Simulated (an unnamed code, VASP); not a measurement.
# Cross-check of TaSeS (1T TaSSe monolayer) between VASP and the unnamed code, part 2 of 2

One calculation is typed for both programs; each brings its own data sets. How far apart do they land? Of the first pair: The structure shown is the start of the unnamed-code relaxation below; VASP solves that cell, so the two are compared at the walk's first step.

VASP 6.6.1 and the unnamed code.

So far. Step 4 (Side by side): The forces differ by 4.0 meV/Å r.m.s., which is 0.4 % of the r.m.s. force of 1.007 eV/Å (both taken over all components). Where the cell holds vacuum, a pressure given here is an average over it and none of the material. Step 5 (unnamed code: relaxation, PBE): This is the run of step 2 again, met here at its other cell.

## (7) Side by side

What differs besides the data sets and the points named for the pairs above, as far as they apply: the data sets hold 35 valence electrons in the unnamed code (on its PAW soft_1 files) and 23 in VASP; the cutoff is 420 eV in the unnamed code and 500 eV in VASP; the unnamed code's pressure holds a Pulay correction, VASP's none. Total energies have different zeros and are not compared.

The two programs side by side:

```csv
quantity,unnamed code,VASP,difference
pressure (GPa),0.00,0.03,-0.03
```

The largest component of a force difference here is 34 meV/Å. Where the cell holds vacuum, a pressure given here is an average over it and none of the material.

## (8) Further runs

Further runs change the set-up of one program: the unnamed code's method, potentials or start, or VASP's data sets, cutoff or form of LDA. The table gives the unnamed code less VASP for each quantity, since a change that brings one quantity closer may part another.

```csv
run,r.m.s. force difference (meV/Å),pressure (GPa)
as above,14,-0.030
"VASP with the data sets Ta, S and Se_sv_GW and a cutoff of 620 eV",24,0.41
```

## (9) the unnamed code: relaxation, PBE

The two programs are compared at the cell with which this relaxation starts, whose forces are those of its first step.

The structure compared here is the start of the unnamed-code relaxation; VASP solves that cell, so the two are compared at the walk's first step.

Contents of input.yaml:

```yaml
crystal:
  lattice:
    - [3.4611388277, 0.0, 0.0]
    - [-1.7305694138, 2.9974341508, 0.0]
    - [0.0, 0.0, 16.25]
  atoms:
    - { symbol: Ta, position: [0.0, 0.0, 0.5039215194] }
    - { symbol: S, position: [0.3333333333, 0.6666666667, 0.5949356619] }
    - { symbol: Se, position: [0.6666666667, 0.3333333333, 0.4011428088] }
kpoints:
  mp_grid: { grid: [8, 8, 1] }
scf:
  occupations: { method: fermi_dirac, width: 0.05 }
  max_iter: 100
  lower_state_search: "off"
hamiltonian:
  xc: pbe
  pseudopotentials: { kind: paw, paw: { folder: soft_1 } }
relax:
  adjacent_minimum: "off"
  f_tol: 0.01
  max_steps: 60
  cell: { fix: [c, alpha, beta] }
```

The run is started by

```bash
dft run input.yaml --threads 4 --pin off --max-ram 10240MiB --backend cpu --events-out ev --progress --plain --runs-dir out
```

Numbers of over 12 decimals in the logs are rounded to 6 here.

Log:

```text
[...]
Crystal: 3 atoms, lattice volume = 168.586 Å³
Basis set: ecut = 420 eV, 3265 PW (Γ), exchange–correlation on 48×48×240 points (8 copies of the dense FFT grid, shifted against one another)
Bands: 22, of which v1, the nominal top of the filled ones, is band 18 counted from 1 (17 counted from 0)
Symmetry: 6 space group operations
[...]
k-points: 10 of 64 (time reversal used)
[...]
P = ⅓ Tr σ = -0.0127 GPa (-0.127 kbar)
--- Relaxed structure (4 steps of the walk, 3 accepted, 1 SCFs on fresh bases) ---
[...]
cell:  # Å, volume = 166.7735 Å³
    - [3.442480, -2.871192471517752e-11, 0]
    - [-1.721240, 2.981275, 0]
    - [0, 0, 16.25]
  atoms:
    - { symbol: Ta, position: [-2.607333783309355e-19, 0, 0.504397] }
    - { symbol: S, position: [0.333333, 0.666667, 0.595704] }
    - { symbol: Se, position: [0.666667, 0.333333, 0.399899] }
[key lines of the parts left out:]
SCF converged after 5 iterations
Free energy (F): -16307.109712 eV
Fermi energy:    1.000069 eV
```

The job ended after 4.1 s (4 threads of Arm Neoverse V2, shared host; peak memory 0.43 GiB).

## (10) VASP: single point, PBE, start cell, pair 3

The same cell, functional, mesh and smearing now go to VASP, with its own data sets.

Contents of INCAR:

```
SYSTEM = TaSeS
PREC = Accurate
ENCUT = 400
EDIFF = 1E-06
NELM = 120
ISMEAR = -1
SIGMA = 0.05
LREAL = .FALSE.
ALGO = Normal
GGA = PE
NBANDS = 17
LASPH = .TRUE.
LORBIT = 11
LWAVE = .FALSE.
LCHARG = .FALSE.
ISIF = 2
GGA_COMPAT = .FALSE.
```

Contents of POSCAR:

```
TaSeS
1.0
    3.4611390000      0.0000000000      0.0000000000
   -1.7305690000      2.9974340000      0.0000000000
    0.0000000000      0.0000000000     16.2500000000
Ta S Se
1 1 1
Direct
    0.0000000000      0.0000000000      0.5039215385
    0.3333331814      0.6666665555      0.5949356923
    0.6666665297      0.3333334445      0.4011428308
```

Contents of KPOINTS:

```
Automatic mesh
0
Gamma
8 8 1
0 0 0
```

Potentials, in the order of the species: Ta_pv, S and Se (PBE family, release 64).

The run is started by

```bash
mpirun -np 1 vasp_std
```

Log:

```text
[... set-up lines as in an earlier step ...]
 entering main loop
       N       E                     dE             d eps       ncg     rms          rms(c)
DAV:   1     0.112424472573E+03    0.11242E+03   -0.96180E+03   420   0.851E+02
DAV:   2    -0.133963500455E+02   -0.12582E+03   -0.12401E+03   442   0.199E+02
DAV:   3    -0.234991097026E+02   -0.10103E+02   -0.10040E+02   469   0.555E+01
DAV:   4    -0.236478255676E+02   -0.14872E+00   -0.14847E+00   510   0.760E+00
[...]
DAV:  19    -0.221351533385E+02   -0.11584E-04   -0.72308E-07   346   0.238E-03    0.418E-04
DAV:  20    -0.221351561047E+02   -0.27662E-05   -0.13447E-07   370   0.115E-03    0.381E-04
DAV:  21    -0.221351566509E+02   -0.54621E-06   -0.18005E-08   339   0.493E-04
   1 F= -.22135157E+02 E0= -.22123109E+02  d E =-.240943E-01
```

Parts of OUTCAR (step 10):

```text
  Total       -0.1910586     -0.1910586      0.4288602     -0.0000000     -0.0000000     -0.0000000
  in kB       -1.8157462     -1.8157458      4.0757195     -0.0000003     -0.0000000     -0.0000000
  external PRESSURE =       0.1480758 kB  Pullay stress =       0.0000000 kB

 POSITION                                       TOTAL-FORCE (eV/Angst)
 -----------------------------------------------------------------------------------
      0.00000      0.00000      8.18873        -0.000000      0.000000      0.270837
     -0.00000      1.99829      9.66770         0.000000     -0.000000      0.000374
      1.73057      0.99914      6.51857        -0.000000     -0.000000     -0.271211
 -----------------------------------------------------------------------------------
    total drift:                                0.000404      0.000055     -0.000344

  FREE ENERGIE OF THE ION-ELECTRON SYSTEM (eV)
  ---------------------------------------------------
  free  energy   TOTEN  =       -22.1351566509 eV

  energy  without entropy=      -22.1110623078  energy(sigma->0) =      -22.12310948

[... 3 further parts left out ...]
[key lines of the parts left out:]
E-fermi :  -1.2185
```

## (11) Side by side

What differs besides the data sets and the points named for the pairs above, as far as they apply: the data sets hold 35 valence electrons in the unnamed code (on its PAW soft_1 files) and 23 in VASP. Total energies have different zeros and are not compared.

Forces (eV/Å; atoms numbered as in POSCAR):

```csv
atom,"unnamed code x, y, z","VASP x, y, z"
Ta1,"0.000, 0.000, 0.249","0.000, 0.000, 0.271"
S2,"0.000, 0.000, -0.011","0.000, 0.000, 0.000"
Se3,"0.000, 0.000, -0.238","0.000, 0.000, -0.271"
```

The forces differ by 14 meV/Å r.m.s., which is 10.7 % of the r.m.s. force of 0.128 eV/Å (both taken over all components). Where the cell holds vacuum, a pressure given here is an average over it and none of the material.

## (12) Outcome

| Item | Value |
| --- | --- |
| r.m.s. force difference (single point, PBE, start cell, pair 1) | 0.40 % of the r.m.s. force |
| r.m.s. force difference (single point, PBE, cell relaxed in part, pair 2) | 14 meV/Å |
| r.m.s. force difference (single point, PBE, start cell, pair 3) | 14 meV/Å |

**Reading.** The r.m.s. force difference is 14 meV/Å (single point, PBE, cell relaxed in part, pair 2), beyond the 12 meV/Å picked in this series as the mark of a large difference. The data sets hold unlike numbers of valence electrons (35 in the unnamed code and 23 in VASP), so part of the differences may come from the potentials. Single point, PBE, cell relaxed in part, pair 2, VASP with the data sets Ta, S and Se_sv_GW and a cutoff of 620 eV: r.m.s. force difference goes from 14 to 24 meV/Å; the difference in pressure goes from -0.030 to 0.41 GPa. What causes the difference of the single point, PBE, start cell, pair 3 pair stays open here. 1 further pair of this series is not shown here. How closely two codes agree says nothing of how well the functional describes the real material.

[Lines on the potential files, build, host, timing and source positions are cut from VASP's logs without a mark.]

[Logs are printed without paths, hosts, clocks, repeated set-up lines and the standing remarks that a program may print on its own settings, such as how far it seeks lower states.]

[Hosts, paths, dates, database ids (printed as entryN), source tags and the programs' standing remarks are cut or masked in the printed files.]

[VASP runs that did not converge can be left out without a line of their own.]
